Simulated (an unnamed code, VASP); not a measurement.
# Cross-check of C between VASP and the unnamed code, part 2 of 2

One calculation is typed for both programs; each brings its own data sets. How far apart do they land? The cell is taken from a series of runs on this material, whose earlier steps may have relaxed, scaled, displaced or heated it; both programs get it as it stands.

VASP 6.6.1 and the unnamed code.

So far: The starting structure; VASP: zone-centre phonons, PBEsol.

### Step 3. The unnamed code: zone-centre phonons, PBEsol

Level of this step: the unnamed code beside VASP: Kohn-Sham DFT, plane waves, PBEsol (unnamed code).

The unnamed code runs on its default PAW (the set named soft_2) files.

The same cell, functional, mesh and smearing now go to the unnamed code, which takes its cutoff from its data sets.

Contents of input.yaml:

```yaml
crystal:
  lattice:
    - [2.4588317752, 0.0, 0.0]
    - [-1.2294158876, 2.129410781, 0.0]
    - [0.0, 0.0, 23.8]
  atoms:
    - { symbol: C, position: [0.3333333333, 0.6666666667, 0.4201680672] }
    - { symbol: C, position: [0.6666666667, 0.3333333333, 0.4201680672] }
  periodic: [true, true, false]
kpoints:
  mp_grid: { grid: [21, 21, 1] }
hamiltonian:
  xc: pbesol
scf:
  occupations: { method: methfessel_paxton, width: 0.15 }
output:
  eigenvalues: true
phonons:
  method: dfpt
  qmesh: [7, 7, 1]
  temperatures: { t_max: 1000, t_step: 50 }
  qpath:
    path:
      - [0.0, 0.0, 0.0]
      - [0.5, 0.0, 0.0]
      - [0.33333333, 0.33333333, 0.0]
      - [0.0, 0.0, 0.0]
    npoints: 10
```

Started as:

```bash
$ dft run input.yaml --threads 8 --pin off --max-ram 14336MiB --backend cpu --events-out ev --progress --plain --runs-dir out
```

Numbers of over 12 decimals in the logs are rounded to 6 here.

The log of the run:

```text
Warning: crystal.symmetry: narrowed to the stabiliser of the run's FFT grids — unitary ops 24 → 12. A phonons.method: dfpt run fills in the rows of the dynamical matrix that it does not solve by its symmetry operations, which is exact only for operations that map its FFT grids onto themselves: filled in by any other, the frequencies could depend on the order in which like atoms are typed, or, by more than the grids' own error, on where the crystal sits among the grids' points. Excluded: 12 operations. The run can therefore solve more perturbations, solve them on more k-points, or both, and cost more. [rest of the remark cut]
Engine: dft, aarch64-unknown-linux-gnu
Pseudopotentials: kind: paw
Pseudopotential: C, paw, valence charge 4, recommended cutoff 420 eV (normal), C.paw
Functional definition: PBEsol
  exchange = pbesol_x
  correlation = pbesol_c
Crystal: 2 atoms, lattice volume = 124.614 Å³
Basis set: ecut = 420 eV, 2353 PW (Γ), exchange–correlation on 36×36×320 points (8 copies of the dense FFT grid, shifted against one another)
Bands: 8, of which v1, the nominal top of the filled ones, is band 4 counted from 1 (3 counted from 0)
Symmetry: 24 space group operations
k-points: 48 of 441 (irreducible under 12 space group operations)
Non-local potential: C, projectors of the file, l = 0: 2, l = 1: 2, l = 2: 1
PAW form: soft (Blöchl's): semilocal exchange-correlation on the pseudo side does not see the compensation charge
PAW frozen core: C, regenerated for the run's functional, and the local potential with it (the file was generated under x = pbe(κ = 0.804, μ = 0.219515), c = pbe(β = 0.066725))
PAW one-centre angular grid: C, 110 points (default); XC on 64 Gauss nodes
Initial density: superposition of atomic densities (neutral atoms: chi_scale 0, normalization atom), corrected by the library's trained network
Initial wavefunctions: pseudopotential atomic-orbital guess
Functional: x = pbesol(κ = 0.804, μ = 0.123457), c = pbesol(β = 0.046)
SCF iter   1: F=—  HF=-493.372125 eV  |F-HF|=—  |Δ(HF+E_count)|=         —  Δρ=1.62e-3  dr2=1.70e-3  ethr=1.77e-3  ⟨swp⟩=7.8  Hψ=3614  notcnv=0
preconditioner: auto → LDOS  [metal: Δε(μ)=0.000 eV  Ē_g=16.272 eV  σ=0.150 eV  W_gap=0.00  n_scr=12 (ndim 8)  ℏωp=9.4 eV  f_vac=0.813  D(μ)=0.10/eV (n_scr^D=2)  β→1.0]
SCF iter   2: F=—  HF=-493.373577 eV  |F-HF|=—  |Δ(HF+E_count)|=   1.45e-3  S|Δr|=    0.00e0  Δρ=1.80e-4  dr2=2.83e-5  ethr=2.12e-5  ⟨swp⟩=2.7  Hψ=1237  notcnv=0
SCF iter   3: F=—  HF=-493.373571 eV  |F-HF|=—  |Δ(HF+E_count)|=   5.66e-6  S|Δr|=    0.00e0  Δρ=1.98e-5  dr2=1.71e-7  ethr=3.54e-7  ⟨swp⟩=3.0  Hψ=675  notcnv=0
SCF iter   4: F=—  HF=-493.373573 eV  |F-HF|=—  |Δ(HF+E_count)|=   1.85e-6  S|Δr|=    0.00e0  Δρ=3.80e-6  dr2=2.09e-8  ethr=2.14e-9  ⟨swp⟩=3.3  Hψ=730  notcnv=0
SCF iter   5: F=—  HF=-493.373573 eV  |F-HF|=—  |Δ(HF+E_count)|=   1.29e-9  S|Δr|=    0.00e0  Δρ=3.83e-7  dr2=1.10e-10  ethr=2.61e-10  ⟨swp⟩=2.7  Hψ=641  notcnv=0
SCF iter   6: F=-493.373573 eV  HF=-493.373573 eV  |F-HF|=1.92e-11  |Δ(HF+E_count)|=   8.91e-9  S|Δr|=    0.00e0  Δρ=6.28e-8  dr2=1.89e-12  ethr=1.00e-12  ⟨swp⟩=15.8  Hψ=3579  notcnv=0
SCF 1 converged in 6 iterations: F = -493.373573 eV  dr2 = 1.89e-12
  greatest PAW one-centre occupation: 0.672 electrons in one spin orbital (limit 2), on the C atom at site 1 (counted from 0), in its partial waves of l = 0
NSCF: frozen V_eff on 48 k-points
NSCF: frozen V_eff on 121 k-points
DFPT response loops at q = (0, 0, 0) (fractional): preconditioner auto → none (partly filled bands, converged f_vac=0.822); β = 0.50; Broyden in place of MSR1
NSCF: frozen V_eff on 462 k-points
DFPT response loops at q = (0, 0.142857, 0) (fractional): mixed as the last ones told, above
NSCF: frozen V_eff on 462 k-points
DFPT response loops at q = (0, 0.285714, 0) (fractional): mixed as the last ones told, above
NSCF: frozen V_eff on 462 k-points
DFPT response loops at q = (0, 0.428571, 0) (fractional): mixed as the last ones told, above
NSCF: frozen V_eff on 882 k-points
DFPT response loops at q = (0.142857, 0.142857, 0) (fractional): mixed as the last ones told, above
NSCF: frozen V_eff on 882 k-points
DFPT response loops at q = (0.142857, 0.285714, 0) (fractional): mixed as the last ones told, above
NSCF: frozen V_eff on 462 k-points
DFPT response loops at q = (0.142857, 0.428571, 0) (fractional): mixed as the last ones told, above
NSCF: frozen V_eff on 882 k-points
DFPT response loops at q = (0.285714, 0.285714, 0) (fractional): mixed as the last ones told, above
SCF converged after 6 iterations
Stability not checked: this state was not tested for a lower state beside it, because cold or Methfessel-Paxton smearing, or corrected tetrahedra, fill the levels in a way that the test cannot read (fill_not_monotonic; see scf.lower_state_search)
Free energy (F): -493.373573 eV
Harris-Foulkes:  -493.373573 eV  (|F-HF|=1.92e-11)
Internal energy: -493.373189 eV  (E = F + TS)
E sigma→0 (E₀):  -493.373477 eV
Entropy (-TS):   -0.000384 eV (-0.192 meV/atom)
Fermi energy:    -4.307586 eV
Step filling:    the computed levels leave a gap of 0.0000 eV = 0.0 smearing widths at the electron count; against every level under it full and every level over it empty, smearing changes F+E_penalty+E_count by -0.384 meV and its σ→0 estimate by -0.288 meV
--- Per-component energies (eV) ---
  E_band       = -107.749662
  E_kinetic    = 181.647792
  E_local      = -6177.086779  (includes V_loc(G=0)·N_el)
  E_nonlocal   = 54.834692
  E_hartree    = 2982.492730
  E_xc         = -95.138914
  E_vxc        = -118.221452  (∫ρ·V_xc dr)
  E_paw        = -190.966508  (= ΣΔE_a)
  E_vpaw       = -13.909361  (= ΣTr[D̂ρ^β])
  E_aug_tail   = 0.000016  (compensation charges beyond the density's cutoff)
  E_ewald      = 2750.801580
  E_core_change = 0.042201  (= ΣΔE_core)
  E_smearing   = -0.000384  (= −TS)
  E_closure    = 0.000000  (closes the sum)
  Σ components = -493.373573   (vs F -493.373573, Δ=0.00e0)
--- Band table (eV; the first three rows and the last of 48) ---
  k-point 0: bands = ["-23.8605", "-12.0164", "-7.3121", "-7.3121", "-0.9288 (-0.9291°)", "-0.1556 (-0.1752°)", "0.4862", "0.7627"]
  k-point 1: bands = ["-23.8066", "-11.9517", "-7.5329", "-7.4301", "-0.8559 (-0.8562°)", "-0.0813 (-0.1008°)", "0.5609", "0.8372"]
  k-point 2: bands = ["-23.6453", "-11.7580", "-8.1530", "-7.7532", "-0.6369 (-0.6372°)", "0.1414 (0.1222°)", "0.7852", "1.0607"]
  k-point 47: bands = ["-16.8715", "-16.8715", "-14.9807", "-4.3076", "-4.3076", "6.2099", "8.6818", "8.6818"]
  ° read free of the cell's end (the report's vacuum.weakly_bound_levels)
--- Phonons (Γ-DFPT): 2 representative perturbations + reference (Σ response iterations 8) ---
  ASR residual: 8.872e-5 → 0.000e0 eV/Å²; symmetrization residual: 2.518e-13 eV/Å²
  The last average, over the group as it would stand without the narrowing to the FFT grids, took up to 2.132e-14 eV/Å² of the zone centre's force constants
  ASR residual per site (eV/Å²): 8.87e-5 8.87e-5
  Γ frequencies (cm⁻¹): 0.00 0.00 0.00 877.13 1526.75 1526.75
--- Phonons (arbitrary-q DFPT): 8 irreducible q on the 7×7×1 mesh ---
  q = [0.0000, 0.0000, 0.0000] (star 1, of the zone-centre solve; hermiticity 4.86e-15, symmetrization 4.42e-15, taken by the last average 2.76e-16): -0.00 0.00 0.00 877.13 1526.75 1526.75
  q = [0.0000, 0.1429, 0.0000] (star 6, 6 solved perturbations on 231 of 441 k-point pairs; hermiticity 3.15e-8, symmetrization 4.57e-9, taken by the last average 9.56e-9): 52.08 292.22 473.78 860.93 1540.83 1619.02
  q = [0.0000, 0.2857, 0.0000] (star 6, 6 solved perturbations on 231 of 441 k-point pairs; hermiticity 3.58e-8, symmetrization 3.54e-9, taken by the last average 6.75e-9): 202.31 503.63 802.06 889.16 1468.91 1581.48
  q = [0.0000, 0.4286, 0.0000] (star 6, 6 solved perturbations on 231 of 441 k-point pairs; hermiticity 2.06e-8, symmetrization 8.25e-10, taken by the last average 4.99e-9): 409.49 606.05 678.92 1217.36 1420.05 1449.35
  q = [0.1429, 0.1429, 0.0000] (star 6, 2 solved perturbations in 672 linear systems a pass and spin channel, the states on 441 of 441 k-point pairs; hermiticity 5.22e-8, symmetrization 1.33e-11, taken by the last average 8.02e-9): 149.67 518.62 749.06 823.45 1478.05 1596.43
  q = [0.1429, 0.2857, 0.0000] (star 12, 6 solved perturbations on 441 of 441 k-point pairs: no pair is spared here; hermiticity 1.38e-8, symmetrization 4.88e-9, taken by the last average 6.18e-9): 319.03 697.54 730.88 1048.23 1417.65 1495.59
  q = [0.1429, 0.4286, 0.0000] (star 6, 3 solved perturbations on 231 of 441 k-point pairs; hermiticity 1.25e-8, symmetrization 6.11e-12, taken by the last average 6.56e-9): 471.06 614.77 751.61 1289.82 1327.39 1399.55
  q = [0.2857, 0.2857, 0.0000] (star 6, 2 solved perturbations in 672 linear systems a pass and spin channel, the states on 441 of 441 k-point pairs; hermiticity 4.01e-8, symmetrization 2.09e-11, taken by the last average 5.89e-9): 452.91 611.18 928.11 1156.82 1332.35 1352.61
  sum rule: each row above includes the acoustic sum rule's correction from the zone centre's row sums; it moved no ω² by more than (1.42 cm⁻¹)²
  mesh force constants: q→R imaginary residual 0.00e0; ASR residual 8.872e-5 → 0.000e0 eV/Å²; symmetrization residual 4.974e-14 eV/Å²
  interpolated dispersion: 31 rows × 6 modes
  density of states and harmonic sums: on the 35×35×1 q-mesh, interpolated from the force constants of a 7×7×1 supercell (no non-analytic term)
  largest difference from the sums on the solved wave vectors: F 1.48e-2 eV, S 1.99e-5 and C_V 5.07e-6 eV/K
  zero-point energy: 0.342897 eV/cell   skipped modes (ω ≤ 0): 3   left out of the sums: 4.08e-4 of the cell's modes: C_V's classical limit lies that fraction below 3 k_B per atom; for a crystal, a wire or a layer, F and S can be off by more, and a phonons.interpolated_qmesh denser along its periods is the remedy for the sampling
```

Run time: 1.7 min. Hardware: 8 threads of Arm Neoverse V1, shared host.

### Step 4. Side by side

Known differences besides the potentials themselves: the unnamed code cuts the interaction across the vacuum, VASP repeats the sheet without a dipole correction; VASP's run holds the zone centre alone; the cutoff is 420 eV in the unnamed code and 600 eV in VASP; the unnamed code makes its cores anew for this functional, VASP keeps those of its PBE data sets. Total energies have different zeros and are not compared.

Compared:

```tsv
quantity	unnamed code	VASP	difference
optical mode 1 (cm⁻¹)	877.1	875.3	+0.21 %
optical mode 2 to 3 (cm⁻¹)	1526.8	1530.7	-0.26 %
```

Modes are paired by rising frequency, not by their patterns, so a pair may set unlike modes beside each other; they are those without the splitting of longitudinal modes. Where the cell holds vacuum, a pressure given here is an average over it and none of the material.

### Step 5. Outcome

```json
{
 "r.m.s. difference of the optical zone-centre modes, each program's sorted by frequency (zone-centre phonons, PBEsol)": "3.4 cm⁻¹"
}
```

**Reading.** The r.m.s. difference of the optical zone-centre modes, each program's sorted by frequency is 3.4 cm⁻¹ (zone-centre phonons, PBEsol). Such differences can come from data sets, numerical settings and the points named under the comparisons, not from the functional's error against experiment.

[Lines on the potential files, build, host, timing and source positions are cut from VASP's logs without a mark.]

[Logs are printed without paths, hosts, clocks, repeated set-up lines and the standing remarks that a program may print on its own settings, such as how far it seeks lower states.]

[Hosts, paths, dates, database ids (printed as entryN), source tags and the programs' standing remarks are cut or masked in the printed files.]

[VASP runs that did not converge can be left out without a line of their own.]
